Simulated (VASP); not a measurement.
# KTl2BiF6 (Fm-3m) in VASP: settings compared

KTl2BiF6 is run at these levels: LDA, PBE; tasks: single point, relaxation of cell and atoms.

All numbers are computed with VASP 6.6.1; they aren't measurements. Logs are shortened: lines on timing, memory, paths and dates and some standing lists are left out, and cuts for length are marked.

## Step 1: The cell of the first run

It takes space group Fm-3m (No. 225, cubic). The conventional cell has a = 9.216 Å, b = 9.216 Å, c = 9.216 Å, α = 90.00°, β = 90.00°, γ = 90.00°. Within 4.3 Å of Tl (site symmetry -43m) lie 12 F at 3.26 Å and 4 K at 3.99 Å and 4 Bi at 3.99 Å. Within 3.2 Å of K (site symmetry m-3m) lie 6 F at 2.40 Å. Within 2.9 Å of Bi (site symmetry m-3m) lie 6 F at 2.21 Å. F (site symmetry 4mm) has 1 Bi at 2.21 Å and 1 K at 2.40 Å within 2.9 Å.

## Step 2: Single point, LDA

Contents of INCAR:

```
SYSTEM = KTl2BiF6
PREC     = Accurate       ! precision mode
ENCUT    = 520            ! plane-wave cutoff, eV
EDIFF    = 1E-7           ! SCF threshold, eV
ISMEAR   = 0              ! smearing method
SIGMA    = 0.03           ! smearing width, eV
LREAL    = .False.        ! projectors in reciprocal space
LASPH    = .True.         ! aspherical terms in the spheres
NELM     = 60             ! most SCF steps
ALGO     = Normal         ! electronic algorithm
ISIF     = 2              ! what is computed and relaxed
LWAVE    = .False.        ! write WAVECAR
LCHARG   = .False.        ! write CHGCAR
GGA      = CA             ! functional
NBANDS   = 57             ! bands
```

Contents of KPOINTS:

```
regular mesh
0
Gamma
  4 4 4
  0 0 0
```

Contents of POSCAR:

```
KTl2BiF6
1.0
    0.0000000000      4.6078651273      4.6078651273
    4.6078651273      0.0000000000      4.6078651273
    4.6078651273      4.6078651273      0.0000000000
Tl K Bi F
2 1 1 6
Direct
    0.7500000000      0.7500000000      0.7500000000
    0.2500000000      0.2500000000      0.2500000000
    0.5000000000      0.5000000000      0.5000000000
    0.0000000000      0.0000000000      0.0000000000
    0.7599390640      0.2400609360      0.2400609360
    0.2400609360      0.2400609360      0.7599390640
    0.2400609360      0.7599390640      0.7599390640
    0.2400609360      0.7599390640      0.2400609360
    0.7599390640      0.2400609360      0.7599390640
    0.7599390640      0.7599390640      0.2400609360
```

Potentials or basis: VASP PAW LDA potentials, release 64 (Tl_d, K_sv, Bi_d, F).

Command:

```sh
cat potpaw_LDA.64/Tl_d/POTCAR potpaw_LDA.64/K_sv/POTCAR potpaw_LDA.64/Bi_d/POTCAR potpaw_LDA.64/F/POTCAR > POTCAR
mpirun -np 1 vasp_std > vasp.out
```

OUTCAR:

```text
SYSTEM = KTl2BiF6
   PREC = Accurate
   ENCUT = 520
   EDIFF = 1E-7
   ISMEAR = 0
   LREAL = .False.
   LASPH = .True.
   NELM = 60
   ISIF = 2
   GGA = CA

 ion  position               nearest neighbor table
   1  0.750  0.750  0.750-   4 3.99   4 3.99   4 3.99   4 3.99
   2  0.250  0.250  0.250-   4 3.99   4 3.99   4 3.99   4 3.99
   3  0.500  0.500  0.500-   5 2.40   6 2.40   7 2.40   8 2.40   9 2.40  10 2.40
   4  0.000  0.000  0.000-   5 2.21   6 2.21   7 2.21   8 2.21   9 2.21  10 2.21   1 3.99   1 3.99
                             1 3.99   2 3.99   1 3.99   2 3.99   2 3.99   2 3.99
   5  0.760  0.240  0.240-   4 2.21   3 2.40
   6  0.240  0.240  0.760-   4 2.21   3 2.40
   7  0.240  0.760  0.760-   4 2.21   3 2.40
   8  0.240  0.760  0.240-   4 2.21   3 2.40
   9  0.760  0.240  0.760-   4 2.21   3 2.40
  10  0.760  0.760  0.240-   4 2.21   3 2.40

  LATTYP: Found a face centered cubic cell.
 ALAT       =     9.2157302546

  Lattice vectors:

 A1 = (   0.0000000000,   4.6078651273,   4.6078651273)
 A2 = (   4.6078651273,   0.0000000000,   4.6078651273)
 A3 = (   4.6078651273,   4.6078651273,   0.0000000000)

Analysis of symmetry for initial positions (statically):
=====================================================================
 Subroutine PRICEL returns:
 Original cell was already a primitive cell.

 Routine SETGRP: Setting up the symmetry group for a
 face centered cubic supercell.

 Subroutine GETGRP returns: Found 48 space group operations
 (whereof 48 operations were pure point group operations)
 out of a pool of 48 trial point group operations.

The static configuration has the point symmetry O_h .

Analysis of symmetry for dynamics (positions and initial velocities):
=====================================================================
 Subroutine PRICEL returns:
 Original cell was already a primitive cell.

 Routine SETGRP: Setting up the symmetry group for a
 face centered cubic supercell.

 Subroutine GETGRP returns: Found 48 space group operations
 (whereof 48 operations were pure point group operations)
 out of a pool of 48 trial point group operations.

The dynamic configuration has the point symmetry O_h .

 Subroutine INISYM returns: Found 48 space group operations
 (whereof 48 operations are pure point group operations),
 and found     1 'primitive' translations

----------------------------------------------------------------------------------------

                                     Primitive cell

  volume of cell :     195.6723

  direct lattice vectors                    reciprocal lattice vectors
     0.000000000  4.607865127  4.607865127    -0.108510120  0.108510120  0.108510120
     4.607865127  0.000000000  4.607865127     0.108510120 -0.108510120  0.108510120
     4.607865127  4.607865127  0.000000000     0.108510120  0.108510120 -0.108510120

  length of vectors
     6.516505357  6.516505357  6.516505357     0.187945042  0.187945042  0.187945042

  position of ions in fractional coordinates (direct lattice)
     0.750000000  0.750000000  0.750000000
     0.250000000  0.250000000  0.250000000
     0.500000000  0.500000000  0.500000000
     0.000000000  0.000000000  0.000000000
     0.759939064  0.240060936  0.240060936
     0.240060936  0.240060936  0.759939064
     0.240060936  0.759939064  0.759939064
     0.240060936  0.759939064  0.240060936
     0.759939064  0.240060936  0.759939064
     0.759939064  0.759939064  0.240060936

  ion indices of the primitive-cell ions
   primitive index   ion index
                 1           1
                 2           2
                 3           3
                 4           4
                 5           5
                 6           6
                 7           7
                 8           8
                 9           9
                10          10

----------------------------------------------------------------------------------------

 KPOINTS: regular mesh

Automatic generation of k-mesh.
 Grid dimensions read from file:
 generate k-points for:    4    4    4

 Generating k-lattice:

  Cartesian coordinates                     Fractional coordinates (reciprocal lattice)
    -0.027127530  0.027127530  0.027127530     0.250000000  0.000000000  0.000000000
     0.027127530 -0.027127530  0.027127530     0.000000000  0.250000000  0.000000000
     0.027127530  0.027127530 -0.027127530     0.000000000  0.000000000  0.250000000

  Length of vectors
     0.046986260  0.046986260  0.046986260

  Shift w.r.t. Gamma in fractional coordinates (k-lattice)
     0.000000000  0.000000000  0.000000000

 Subroutine IBZKPT returns following result:
 ===========================================

 Found      8 irreducible k-points:

 Following reciprocal coordinates:
            Coordinates               Weight
  0.000000  0.000000  0.000000      1.000000
  0.250000  0.000000  0.000000      8.000000
  0.500000  0.000000  0.000000      4.000000
[... 30 lines left out ...]
   ISYM   =      2    0-nonsym 1-usesym 2-fastsym
   POTIM  = 0.5000    time-step for ionic-motion
   TEBEG  =    0.0;   TEEND  =   0.0 temperature during run
   PSTRESS=    0.0 pullay stress
   NELECT =      92.0000    total number of electrons
   NUPDOWN=      -1.0000    fix difference up-down
   EMIN   =  10.00;   EMAX   =-10.00  energy-range for DOS
   EFERMI =   0.00;   METHOD = LEGACY
   ISMEAR =     0;   SIGMA  =   0.03  broadening in eV -4-tet -1-fermi 0-gaus
   EFERMI_NEDOS =   21; number of points for ismear=-14 and -15
   IALGO  =     38    algorithm
   IMIX   =      4    mixing-type and parameters
     AMIX     =   0.40;   BMIX     =  1.00
     AMIX_MAG =   1.60;   BMIX_MAG =  1.00
  volume/ion in A,a.u.               =      19.57       132.05
  Fermi-wavevector in a.u.,A,eV,Ry     =   1.272998  2.405617 22.048562  1.620524
  Thomas-Fermi vector in A             =   2.405846
   LORBIT       =      0    0 simple, 1 ext, 2 COOP (PROOUT), +10 PAW based schemes
   GGA     = CA    functional components
   LHFCALC =     F    Hartree Fock is set to
   AEXX    =    0.0000 exact exchange contribution
   IVDW    =     0    specifies the selected vdW correction
   LEPSILON=     F    determine dielectric tensor
   LRPA    =     F    only Hartree local field effects (RPA)
 non-spin polarized calculation
 Gauss-broadening in eV      SIGMA  =   0.03
  energy-cutoff  :      520.00
  volume of cell :      195.67
 maximum number of plane-waves:      5297
   NGX = 25   NGY = 25   NGZ = 25

 number of electron      91.9999944 magnetization

 Free energy of the ion-electron system (eV)
  ---------------------------------------------------
  ext. energy  EPLUGINS =         0.00000000
  ---------------------------------------------------
  free energy    TOTEN  =       -46.51492711 eV

  energy without entropy =      -46.51492711  energy(sigma->0) =      -46.51492711

 E-fermi :   1.2663     XC(G=0):  -9.5649

 val. band max:        1.1127166063   @ k =   0.5000   0.0000   0.0000
 cond. band min:       4.0186587297   @ k =   0.5000   0.5000   0.0000
 fundamental gap:      2.9059421234
 Fermi energy:         1.2662750499

 k-point     1 :       0.0000    0.0000    0.0000
  band No.  band energies     occupation
      1     -24.9616      2.00000
      2     -21.1380      2.00000
      3     -21.1380      2.00000
      4     -20.2880      2.00000
      5     -20.1882      2.00000
      6     -20.1882      2.00000
[... 49 lines left out ...]
     56       9.8919      0.00000
     57       9.8919      0.00000

 k-point     2 :       0.2500    0.0000    0.0000
  band No.  band energies     occupation
      1     -24.9610      2.00000
      2     -21.1443      2.00000
      3     -21.1443      2.00000
      4     -20.3208      2.00000
      5     -20.1882      2.00000
      6     -20.1882      2.00000
[... 49 lines left out ...]
     56      10.8076      0.00000
     57      10.8097      0.00000
[... 298 lines left out ...]
     56      10.8097      0.00000
     57      11.0396      0.00000

 k-point     8 :      -0.2500    0.5000    0.2500
  band No.  band energies     occupation
      1     -24.9606      2.00000
      2     -21.1459      2.00000
      3     -21.1272      2.00000
      4     -20.3207      2.00000
      5     -20.1882      2.00000
      6     -20.1882      2.00000
[... 49 lines left out ...]
     56      11.1215      0.00000
     57      11.1215      0.00000

------------------------ aborting loop because EDIFF is reached ----------------------------------------

  FORCE on cell =-STRESS in cart. coord.  units (eV):
  Direction    XX          YY          ZZ          XY          YZ          ZX
  --------------------------------------------------------------------------------------
  -------------------------------------------------------------------------------------
  Total        0.1843882      0.1843882      0.1843882     -0.0000000     -0.0000000      0.0000000
  in kB        1.5097825      1.5097825      1.5097825     -0.0000000     -0.0000000      0.0000000
  external PRESSURE =       1.5097825 kB  Pullay stress =       0.0000000 kB

 VOLUME and BASIS-vectors are now :
 -----------------------------------------------------------------------------
  energy-cutoff  :      520.00
  volume of cell :      195.67
      direct lattice vectors                 reciprocal lattice vectors
     0.000000000  4.607865127  4.607865127    -0.108510120  0.108510120  0.108510120
     4.607865127  0.000000000  4.607865127     0.108510120 -0.108510120  0.108510120
     4.607865127  4.607865127  0.000000000     0.108510120  0.108510120 -0.108510120

 POSITION                                       TOTAL-FORCE (eV/Angst)
 -----------------------------------------------------------------------------------
      6.91180      6.91180      6.91180        -0.000000     -0.000000     -0.000000
      2.30393      2.30393      2.30393        -0.000000     -0.000000     -0.000000
      4.60787      4.60787      4.60787        -0.000000     -0.000000     -0.000000
      0.00000      0.00000      0.00000        -0.000000     -0.000000     -0.000000
      2.21234      4.60787      4.60787         0.021228     -0.000000     -0.000000
      4.60787      4.60787      2.21234        -0.000000     -0.000000      0.021228
      7.00339      4.60787      4.60787        -0.021228     -0.000000     -0.000000
      4.60787      2.21234      4.60787        -0.000000      0.021228     -0.000000
      4.60787      7.00339      4.60787        -0.000000     -0.021228     -0.000000
      4.60787      4.60787      7.00339        -0.000000     -0.000000     -0.021228
 -----------------------------------------------------------------------------------
    total drift:                               -0.000000     -0.000000      0.000000

  FREE ENERGIE OF THE ION-ELECTRON SYSTEM (eV)
  ---------------------------------------------------
  free  energy   TOTEN  =       -46.5149271064 eV

  energy  without entropy=      -46.5149271064  energy(sigma->0) =      -46.51492711
```

Run time: 47 s. Hardware: 1 thread of Intel Xeon 6975P-C (Granite Rapids), shared host; peak memory 0.3 GiB.

What came out:

- Free energy: -46.5149 eV
- Pressure: 0.2 GPa
- Largest force: 0.021 eV/Å
- Band gap on the k mesh: 2.91 eV (least direct gap 3.16 eV)

Forces on the atoms (eV/Å):
```
Tl   0.000  0.000  0.000
Tl   0.000  0.000  0.000
K    0.000  0.000  0.000
Bi   0.000  0.000  0.000
F    0.021  0.000  0.000
F    0.000  0.000  0.021
F   -0.021  0.000  0.000
F    0.000  0.021  0.000
F    0.000 -0.021  0.000
F    0.000  0.000 -0.021
```

Levels at points of the mesh, in eV from the valence-band top:
```
           k point  band 42  band 43  band 44  band 45  band 46  band 47  band 48  band 49  band 50  band 51
(0.00, 0.00, 0.00)    -2.74    -2.37    -2.37    -2.37    -0.38     4.40     4.40     4.40     5.19     5.19
(0.50, 0.00, 0.00)    -2.50    -2.49    -2.20    -2.12     0.00     3.42     3.98     4.21     4.21     4.55
(0.50, 0.50, 0.00)    -2.71    -2.36    -2.05    -1.87    -0.39     2.91     3.36     3.36     5.16     5.27
```

Caveat: spin-orbit coupling is left out, which moves the levels of the heavy elements.

## Step 3: Single point, PBE

Contents of INCAR:

```
SYSTEM = KTl2BiF6
ALGO = Normal
EDIFF = 1E-7
ENCUT = 520
GGA = PE
ISIF = 2
ISMEAR = 0
LASPH = .TRUE.
LCHARG = .FALSE.
LREAL = .FALSE.
LWAVE = .FALSE.
NBANDS = 57
NELM = 80
PREC = Accurate
SIGMA = 0.01
```

Contents of KPOINTS:

```
k-points
0
G
  6 6 6
  0 0 0
```

POSCAR is that of step 2.

Potentials or basis: VASP PAW PBE potentials, release 64 (Tl_d, K_sv, Bi_d, F).

Command:

```sh
cat potpaw_PBE.64/Tl_d/POTCAR potpaw_PBE.64/K_sv/POTCAR potpaw_PBE.64/Bi_d/POTCAR potpaw_PBE.64/F/POTCAR > POTCAR
mpirun -np 1 vasp_std > vasp.out
```

Run time: 1.8 min. Hardware: 1 thread of Intel Xeon 6975P-C (Granite Rapids), shared host; peak memory 0.42 GiB.

The run converged. Its results:

- Free energy: -41.8405 eV
- Pressure: 5.8 GPa
- Largest force: 0.205 eV/Å
- Band gap on the k mesh: 3.10 eV (least direct gap 3.37 eV)

Forces on the atoms (eV/Å):
```
Tl   0.000  0.000  0.000
Tl   0.000  0.000  0.000
K    0.000  0.000  0.000
Bi   0.000  0.000  0.000
F    0.205  0.000  0.000
F    0.000  0.000  0.205
F   -0.205  0.000  0.000
F    0.000  0.205  0.000
F    0.000 -0.205  0.000
F    0.000  0.000 -0.205
```

Levels at points of the mesh, in eV from the valence-band top:
| k point | band 44 | band 45 | band 46 | band 47 | band 48 | band 49 |
| --- | --- | --- | --- | --- | --- | --- |
| (0.00, 0.00, 0.00) | -2.37 | -2.37 | -0.36 | 4.55 | 4.55 | 4.55 |
| (0.50, 0.00, 0.00) | -2.22 | -2.14 | 0.00 | 3.60 | 4.15 | 4.36 |
| (0.50, 0.50, 0.00) | -2.07 | -1.90 | -0.36 | 3.10 | 3.52 | 3.52 |

Caveat: the cell stands under pressure; spin-orbit coupling is left out, which moves the levels of the heavy elements.

## Step 4: Relaxation of cell and atoms, LDA

This run uses another cell than the first one, of 15.35 Å³/atom.

Contents of INCAR:

```
SYSTEM = KTl2BiF6
  PREC = Accurate
  ENCUT = 600
  EDIFF = 1E-7
  ISMEAR = 0
  SIGMA = 0.03
  LREAL = .FALSE.
  LASPH = .TRUE.
  NELM = 100
  ALGO = Normal
  ISIF = 3
  LWAVE = .FALSE.
  LCHARG = .FALSE.
  IBRION = 2
  NSW = 80
  EDIFFG = -0.02
```

Contents of KPOINTS:

```
regular mesh
0
G
  4 4 4
  0 0 0
```

Contents of POSCAR:

```
KTl2BiF6
1.0
    0.0000000000      4.2497948585      4.2497948585
    4.2497948585      0.0000000000      4.2497948585
    4.2497948585      4.2497948585      0.0000000000
Tl K Bi F
2 1 1 6
Direct
    0.7500000000      0.7500000000      0.7500000000
    0.2500000000      0.2500000000      0.2500000000
    0.5000000000      0.5000000000      0.5000000000
    0.0000000000      0.0000000000      0.0000000000
    0.7522290000      0.2477710000      0.2477710000
    0.2477710000      0.2477710000      0.7522290000
    0.2477710000      0.7522290000      0.7522290000
    0.2477710000      0.7522290000      0.2477710000
    0.7522290000      0.2477710000      0.7522290000
    0.7522290000      0.7522290000      0.2477710000
```

Potentials or basis: VASP PAW LDA potentials, release 64 (Tl_d, K_sv, Bi_d, F).

Command:

```sh
cat potpaw_LDA.64/Tl_d/POTCAR potpaw_LDA.64/K_sv/POTCAR potpaw_LDA.64/Bi_d/POTCAR potpaw_LDA.64/F/POTCAR > POTCAR
mpirun -np 1 vasp_std > vasp.out
```

Wall time 4.6 min (1 thread of Intel Xeon 6975P-C (Granite Rapids), shared host); peak memory 0.32 GiB.

Results (log left out):

| Property | Result |
| --- | --- |
| Free energy | -46.4580 eV |
| Relaxed volume | 19.62 Å³/atom |
| Relaxed cell | a = 6.522 Å, b = 6.522 Å, c = 6.522 Å, α = 60.00°, β = 60.00°, γ = 60.00° |
| Space group after relaxing (to 0.1 Å) | Fm-3m (No. 225) |
| Energy gained by relaxing | 219.0 meV/atom |
| Ionic steps | 8 |
| Pressure after relaxing | -0.1 GPa |
| Band gap on the k mesh | 2.92 eV (least direct gap 3.17 eV) |

Forces on the atoms (eV/Å):
```
Tl   0.000  0.000  0.000
Tl   0.000  0.000  0.000
K    0.000  0.000  0.000
Bi   0.000  0.000  0.000
F   -0.003  0.000  0.000
F    0.000  0.000 -0.003
F    0.003  0.000  0.000
F    0.000 -0.003  0.000
F    0.000  0.003  0.000
F    0.000  0.000  0.003
```

Step by step:
| step | energy change (eV) | largest force (eV/Å) | pressure (GPa) | volume (Å³) |
| --- | --- | --- | --- | --- |
| 1 | 0.0000 | 0.0533 | 21.10 | 153.51 |
| 2 | -1.8378 | 1.2575 | -3.49 | 202.95 |
| 3 | -1.9809 | 1.0374 | 0.17 | 189.54 |
| 4 | -1.9814 | 1.0518 | -0.07 | 190.31 |
| 5 | -2.1728 | 0.2542 | 0.28 | 193.05 |
| 6 | -2.1869 | 0.0242 | 0.52 | 194.02 |
| 7 | -2.1868 | 0.0460 | 0.53 | 194.09 |
| 8 | -2.1897 | 0.0029 | -0.06 | 196.16 |

Final structure:
```
Tl K Bi F
1.0
     0.00000    4.61169    4.61169
     4.61169    0.00000    4.61169
     4.61169    4.61169    0.00000
Tl K Bi F
2 1 1 6
Direct
  0.75000 0.75000 0.75000
  0.25000 0.25000 0.25000
  0.50000 0.50000 0.50000
  0.00000 0.00000 0.00000
  0.75989 0.24011 0.24011
  0.24011 0.24011 0.75989
  0.24011 0.75989 0.75989
  0.24011 0.75989 0.24011
  0.75989 0.24011 0.75989
  0.75989 0.75989 0.24011
```

Levels at points of the mesh, in eV from the valence-band top:
```tsv
k point	band 43	band 44	band 45	band 46	band 47	band 48	band 49	band 50
(0.00, 0.00, 0.00)	-2.34	-2.34	-2.34	-0.38	4.41	4.41	4.41	5.19
(0.50, 0.00, 0.00)	-2.47	-2.19	-2.11	0.00	3.43	3.99	4.22	4.22
(0.50, 0.50, 0.00)	-2.34	-2.03	-1.85	-0.39	2.92	3.37	3.37	5.17
```

Caveat: the volume moved by over 15 % at a fixed basis, so the end points are rough; spin-orbit coupling is left out, which moves the levels of the heavy elements.

## Step 5: Summary

| task | level | potentials or basis | cell | k mesh | cutoff (eV) | smearing | gap on the mesh (eV) | pressure (GPa) | largest force (eV/Å) |
| --- | --- | --- | --- | --- | --- | --- | --- | --- | --- |
| single point | LDA | VASP PAW LDA potentials, release 64 (Tl_d, K_sv, Bi_d, F) | a = 6.517 Å, angles 60.0°, 10 atoms, atomic positions A | 4 × 4 × 4 | 520 | gaussian 0.03 eV | 2.91 | 0.2 | 0.02 |
| single point | PBE | VASP PAW PBE potentials, release 64 (Tl_d, K_sv, Bi_d, F) | a = 6.517 Å, angles 60.0°, 10 atoms, atomic positions A | 6 × 6 × 6 | 520 | gaussian 0.01 eV | 3.10 | 5.8 | 0.21 |
| relaxation of cell and atoms | LDA | VASP PAW LDA potentials, release 64 (Tl_d, K_sv, Bi_d, F) | relaxed from a = 6.010 Å, angles 60.0°, 10 atoms, atomic positions B | 4 × 4 × 4 | 600 | gaussian 0.03 eV | 2.92 | -0.1 | - |

Alike in all rows: no spin polarisation.

Caveats: spin-orbit coupling is left out, which moves the levels of the heavy elements; the cell stands under pressure (at least some runs); the volume moved by over 15 % at a fixed basis, so the end points are rough (at least some runs).

Absolute energies hang on the potentials; compare differences alone.
